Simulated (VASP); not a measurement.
Level of theory: PBE GGA, VASP's PBE PAW potentials (set 64) (plane waves; VASP).

The input files of a VASP run:

### INCAR
```
SYSTEM  =  Ag(210) slab
PREC  =  Normal; ENCUT  =  400; LREAL  =  .False.
LASPH  =  .True.
EDIFF  =  1E-5; NELM  =  100; NELMIN  =  4
ALGO  =  Normal; LMAXMIX  =  4
ISMEAR  =  1; SIGMA  =  0.1
GGA  =  PE
IBRION  =  2; NSW  =  50; ISIF  =  2
EDIFFG  =  -0.03
LWAVE  =  .True.; LCHARG  =  .False.
DIPOL  =  0.5 0.5 0.5
LDIPOL  =  .True.; IDIPOL  =  3
```

File KPOINTS:
```
Automatic mesh
0
G
7 7 1
0 0 0
```

File POSCAR:
```
Ag(210) slab
1.0
  5.0795965220   0.0000000000   0.0000000000
  3.3863973433   3.7861072457   0.0000000000
  0.0000000000   0.0000000000  30.0492303724
Ag
16
Cart
  6.3494953990   2.8395804343   8.0690897827
  0.4232996933   0.1893053623   8.9964991797
  2.9630978529   1.3251375360   9.9239085766
  5.5028960124   2.4609697097  10.8512879244
  8.0426941720   3.5968018834  11.7786973214
  2.1164984663   0.9465268114  12.7061067184
  4.6562966259   2.0823589851  13.6335161153
  7.1960947855   3.2181911588  14.5609255123
  1.2698990798   0.5679160869  15.4883048601
  3.8096972394   1.7037482606  16.4157142571
  6.3494953990   2.8395804343  17.3431236540
  0.4232996933   0.1893053623  18.2705330510
  2.9630978529   1.3251375360  19.1979424480
  5.5028960124   2.4609697097  20.1253217958
  8.0426941720   3.5968018834  21.0527311927
  2.1164984663   0.9465268114  21.9801405897
```

POTCAR, in this order: Ag (PBE.64 set). Program: vasp_std.

What will the output report for the number of irreducible k-points (NKPTS), largest plane-wave count, number of space-group operations, FFT grid (NGX, NGY, NGZ)?

```json
{
  "number of irreducible k-points (NKPTS)": "16",
  "largest_plane_wave_count": "10543",
  "number_of_space_group_operations": "4",
  "FFT grid (NGX, NGY, NGZ)": "28 × 28 × 150"
}
```

The cell is a thin slab with vacuum, built from Ag (fcc): (210) face.
